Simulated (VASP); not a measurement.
Level of theory: PBEsol GGA, VASP's PBE PAW potentials (set 64) (plane waves; VASP).

VASP ran on this input.

**INCAR**
```
SYSTEM = ZrS2
PREC = Accurate; ENCUT = 400; LREAL = .FALSE.
LASPH = .TRUE.
EDIFF = 1E-8; NELM = 100; ALGO = Normal
LMAXMIX = 4
ISMEAR = 0; SIGMA = 0.05
GGA = PS
IBRION = 1; NSW = 30; ISIF = 2
EDIFFG = -0.001
LWAVE = .FALSE.; LCHARG = .FALSE.
```

POSCAR:
```
ZrS2
1.0
  1.8148407611  -3.1433964275   0.0000000000
  1.8148407611   3.1433964275   0.0000000000
  0.0000000000   0.0000000000   5.8256044538
Zr S
1 2
Cartesian
  0.0000000000   0.0000000000   0.0000000000
  1.8148407611   1.0478009048   1.4534389998
  1.8148407611  -1.0478009048   4.3721654540
```

File KPOINTS:
```
Automatic mesh
0
Gamma
6 6 4
0 0 0
```

POTCAR, in this order: Zr_sv S (PBE.64 set). Program: vasp_std.

Without a dispersion term in the relaxation, distances and binding between the weakly bound layers, chains or molecules are unreliable, and so is what depends on them.

### Question
What does the run give for the energy per atom (σ→0), band gap (on the k-mesh)?

### Answer

The energy per atom (σ→0) comes out as -7.516 eV/atom. The band gap (on the k-mesh) is 0.73 eV.

**OSZICAR**
```
...
       N       E                     dE             d eps       ncg     rms          rms(c)
DAV:   1    -0.225472064500E+02   -0.28535E-05   -0.11819E-03   800   0.163E-01    0.255E-02
DAV:   2    -0.225472099634E+02   -0.35134E-05   -0.44461E-05   968   0.385E-02    0.107E-02
DAV:   3    -0.225472099118E+02    0.51563E-07   -0.76020E-07  1104   0.550E-03    0.714E-03
DAV:   4    -0.225472099997E+02   -0.87895E-07   -0.59344E-07   928   0.416E-03    0.848E-04
DAV:   5    -0.225472099802E+02    0.19549E-07   -0.81981E-08   872   0.177E-03    0.660E-04
DAV:   6    -0.225472099851E+02   -0.49113E-08   -0.88324E-09   528   0.570E-04
   3 F= -.22547210E+02 E0= -.22547210E+02  d E =-.638201E-05
```

The compound is ZrS2 in the 1T layered structure. This run relaxes the ions in a fixed cell. Symmetry was kept, so distortions that lower it aren't found. The start is the result of an earlier pass.
